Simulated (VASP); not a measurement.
Method: PBEsol GGA, VASP's PBE PAW potentials (set 64) (plane waves; VASP).

A VASP calculation is set up with these files.

**KPOINTS**
```
Automatic
0
G
 7 7 7
0 0 0
```

POSCAR:
```
TlCl
1
    3.8400000000     0.0000000000     0.0000000000
    0.0000000000     3.8400000000     0.0000000000
    0.0000000000     0.0000000000     3.8400000000
Tl Cl
1 1
Direct
  0.0000000000   0.0000000000   0.0000000000
  0.5000000000   0.5000000000   0.5000000000
```

### INCAR
```
SYSTEM = TlCl
PREC = Accurate
ENCUT = 300
EDIFF = 1E-6
NELM = 100
ALGO = Normal
LREAL = .FALSE.
LASPH = .TRUE.
ISMEAR = -1
SIGMA = 0.01
GGA = PS
LMAXMIX = 4
LWAVE = .FALSE.
LCHARG = .FALSE.
ISIF = 2
```

POTCAR, in this order: Tl_d Cl (PBE.64 set). Program: vasp_std.

The resulting files:

OUTCAR:
```
 ion  position               nearest neighbor table
   1  0.000  0.000  0.000-   2 3.33   2 3.33   2 3.33   2 3.33   2 3.33   2 3.33   2 3.33   2 3.33
  LATTYP: Found a simple cubic cell.
 ALAT       =     3.8400000000
 Subroutine PRICEL returns:
 Original cell was already a primitive cell.
 Subroutine GETGRP returns: Found 48 space group operations
The static configuration has the point symmetry O_h .
The dynamic configuration has the point symmetry O_h .
 Subroutine INISYM returns: Found 48 space group operations
 Subroutine IBZKPT returns following result:
 Found     20 irreducible k-points:

 Following reciprocal coordinates:
            Coordinates               Weight
  0.000000  0.000000  0.000000      1.000000
  0.142857  0.000000  0.000000      6.000000
  0.285714  0.000000  0.000000      6.000000
  0.428571  0.000000  0.000000      6.000000
  0.142857  0.142857  0.000000     12.000000
  0.285714  0.142857  0.000000     24.000000
  0.428571  0.142857  0.000000     24.000000
  0.285714  0.285714  0.000000     12.000000
  0.428571  0.285714  0.000000     24.000000
  0.428571  0.428571  0.000000     12.000000
  0.142857  0.142857  0.142857      8.000000
  0.285714  0.142857  0.142857     24.000000
  0.428571  0.142857  0.142857     24.000000
  0.285714  0.285714  0.142857     24.000000
  0.428571  0.285714  0.142857     48.000000
  0.428571  0.428571  0.142857     24.000000
  0.285714  0.285714  0.285714      8.000000
  0.428571  0.285714  0.285714     24.000000
  0.428571  0.428571  0.285714     24.000000
  0.428571  0.428571  0.428571      8.000000
   k-points           NKPTS =     20   k-points in BZ     NKDIM =     20   number of bands    NBANDS=     14
   number of dos      NEDOS =    301   number of ions     NIONS =      2
   total plane-waves  NPLWV =  13824
   dimension x,y,z NGX =    24 NGY =   24 NGZ =   24
   dimension x,y,z NGXF=    48 NGYF=   48 NGZF=   48
   ions per type =               1   1
   PREC   = accura    normal or accurate (medium, high low for compatibility)
   ISTART =      0    job   : 0-new  1-cont  2-samecut
   ICHARG =      2    charge: 1-file 2-atom 10-const
   ISPIN  =      1    spin polarized calculation?
   LNONCOLLINEAR =      F non collinear calculations
   LSORBIT =      F    spin-orbit coupling
   INIWAV =      1    electr: 0-lowe 1-rand  2-diag
   ENCUT  =  300.0 eV  22.05 Ry    4.70 a.u.   5.42  5.42  5.42*2*pi/ulx,y,z
   NELM   =    100;   NELMIN=  2; NELMDL= -5     # of ELM steps
   EDIFF  = 0.1E-05   stopping-criterion for ELM
   LREAL  =      F    real-space projection
   NLSPLINE    = F    spline interpolate recip. space projectors
   LMAXMIX     =    4 max onsite mixed and CHGCAR
   VOSKOWN=      0    Vosko Wilk Nusair interpolation
   EDIFFG = 0.1E-04   stopping-criterion for IOM
   NSW    =      0    number of steps for IOM
   NBLOCK =      1;   KBLOCK =      1    inner block; outer block
   IBRION =     -1    ionic relax: 0-MD 1-quasi-New 2-CG
   NFREE  =      0    steps in history (QN), initial steepest desc. (CG)
   ISIF   =      2    stress and relaxation
   ISYM   =      2    0-nonsym 1-usesym 2-fastsym
   TEIN   =    0.0    initial temperature
   TEBEG  =    0.0;   TEEND  =   0.0 temperature during run
   SMASS  =  -3.00    Nose mass-parameter (am)
   PSTRESS=    0.0 pullay stress
   NELECT =      20.0000    total number of electrons
   EFERMI =   0.00;   METHOD = LEGACY
   ISMEAR =    -1;   SIGMA  =   0.01  broadening in eV -4-tet -1-fermi 0-gaus
   IALGO  =     38    algorithm
   LDIAG  =      T    sub-space diagonalisation (order eigenvalues)
   IMIX   =      4    mixing-type and parameters
     AMIX     =   0.40;   BMIX     =  1.00
     AMIX_MAG =   1.60;   BMIX_MAG =  1.00
     AMIN     =   0.10
...
```

File OSZICAR:
```
       N       E                     dE             d eps       ncg     rms          rms(c)
DAV:   1     0.644772616861E+02    0.64477E+02   -0.75342E+03   600   0.798E+02
DAV:   2    -0.448855020073E+01   -0.68966E+02   -0.67931E+02   710   0.193E+02
DAV:   3    -0.678473778692E+01   -0.22962E+01   -0.22926E+01   614   0.338E+01
DAV:   4    -0.679923115075E+01   -0.14493E-01   -0.14493E-01   704   0.318E+00
DAV:   5    -0.679941271058E+01   -0.18156E-03   -0.18156E-03   656   0.325E-01    0.324E+00
DAV:   6    -0.648432719228E+01    0.31509E+00   -0.64227E-01   650   0.484E+00    0.203E+00
DAV:   7    -0.646082811457E+01    0.23499E-01   -0.12014E-01   596   0.186E+00    0.119E+00
DAV:   8    -0.645854115052E+01    0.22870E-02   -0.18146E-02   620   0.105E+00    0.190E-01
DAV:   9    -0.645829024744E+01    0.25090E-03   -0.17780E-03   656   0.244E-01    0.865E-02
DAV:  10    -0.645840714783E+01   -0.11690E-03   -0.26130E-04   590   0.969E-02    0.264E-02
DAV:  11    -0.645840442195E+01    0.27259E-05   -0.11136E-05   724   0.243E-02    0.106E-02
DAV:  12    -0.645840453029E+01   -0.10834E-06   -0.15455E-06   556   0.106E-02
   1 F= -.64584045E+01 E0= -.64584045E+01  d E =-.842481E-12
```

**OUTCAR**
```
------------------------ aborting loop because EDIFF is reached ----------------------------------------
  FORCE on cell =-STRESS in cart. coord.  units (eV):
  Direction    XX          YY          ZZ          XY          YZ          ZX
  --------------------------------------------------------------------------------------
  Total       -0.6927454     -0.6927454     -0.6927454     -0.0000000      0.0000000      0.0000000
  in kB      -19.6015555    -19.6015555    -19.6015555     -0.0000000      0.0000000      0.0000000
  external PRESSURE =     -19.6015555 kB  Pullay stress =       0.0000000 kB
  volume of cell :       56.62
      direct lattice vectors                 reciprocal lattice vectors
     3.840000000  0.000000000  0.000000000     0.260416667  0.000000000  0.000000000
     0.000000000  3.840000000  0.000000000     0.000000000  0.260416667  0.000000000
     0.000000000  0.000000000  3.840000000     0.000000000  0.000000000  0.260416667
  FREE ENERGIE OF THE ION-ELECTRON SYSTEM (eV)
  ---------------------------------------------------
  free  energy   TOTEN  =        -6.4584045303 eV

  energy  without entropy=       -6.4584045303  energy(sigma->0) =       -6.45840453
```
(Selected blocks of OUTCAR.)

At this cut-off the stress carries a Pulay error, which pulls relaxed volumes low.

The structure is a typed TlCl crystal (Pm-3m). The cell was not relaxed at this level. The run is one of a series of settings (GGA = PS, POTCAR Tl_d Cl (PBE.64 set) against the base run), some of them coarse on purpose.
